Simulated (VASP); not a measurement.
# NaLi: screened Coulomb integrals of an active space by constrained RPA, by functional

NaLi, molecule in box, 2 atoms in the cell.

| Functional | Screened Coulomb integral, mean over all pairs of target states (eV) | Bare Coulomb integral, mean over all pairs (eV) | Screened exchange between different states, mean (eV) | Bare exchange between different states, mean (eV) | Time (s) |
|---|---|---|---|---|---|
| PBE | 4.57 | 5.44 | 0.76 | 0.89 | 41 |
| LDA | 4.56 | 5.44 | 0.75 | 0.87 | 26 |
| PBE0 | 4.75 | 5.32 | 0.71 | 0.81 | 76 |

## Input of the first row

INCAR.step1:
```
ENCUT    = 380            # plane-wave cutoff, eV
PREC     = Accurate       # precision mode
ISMEAR   = -1             # smearing method
SIGMA    = 0.02           # smearing width, eV
LASPH    = True           # aspherical terms in the spheres
EDIFF    = 1E-7           # SCF threshold, eV
GGA      = PE             # functional
ALGO     = Normal         # electronic algorithm
NELM     = 150            # most SCF steps
LWAVE    = True           # write WAVECAR
LCHARG   = False          # write CHGCAR
```

INCAR.step2, as INCAR.step1 but for:
```
- NELM = 150
+ NELM = 40
+ NELMIN = 12
+ NBANDS = 292
+ LOPTICS = True
```

INCAR.step3:
```
ENCUT    = 380            # plane-wave cutoff, eV
PREC     = Accurate       # precision mode
ISMEAR   = -1             # smearing method
SIGMA    = 0.02           # smearing width, eV
LASPH    = True           # aspherical terms in the spheres
GGA      = PE             # functional
ALGO     = CRPA           # electronic algorithm
NBANDS   = 296            # bands
ENCUTGW  = 80             # cutoff of the response function
PRECFOCK = Fast         
LOCALIZED_BASIS= BLOCH        
LWAVE    = False          # write WAVECAR
LCHARG   = False          # write CHGCAR
NCRPA_BANDS= 5 6          
NTARGET_STATES= 5 6           
```

KPOINTS:
```
k-points
0
Gamma
  1 1 1
```

POSCAR:
```
NaLi
1.0
    9.0000000000      0.0000000000      0.0000000000
    0.0000000000      9.0000000000      0.0000000000
    0.0000000000      0.0000000000     11.8100000000
Li Na
1 1
Direct
    0.5000000000      0.5000000000      0.3810330200
    0.5000000000      0.5000000000      0.6189669800
```

Commands (each step's output is kept before the next begins):
```
cat potpaw_PBE.64/Li_GW/POTCAR potpaw_PBE.64/Na_sv_GW/POTCAR > POTCAR
cp INCAR.step1 INCAR
mpirun -np 8 vasp_std > vasp.out
cp INCAR.step2 INCAR
mpirun -np 8 vasp_std > vasp.out
cp INCAR.step3 INCAR
mpirun -np 8 vasp_std > vasp.out
```

Changes of the last row against the first:
```
(all steps)
+ LHFCALC = True
+ AEXX = 0.25
```

VASP 6.6.1 took 41 s on 8 cores (Intel Xeon 6975P-C (Granite Rapids)), a shared host.
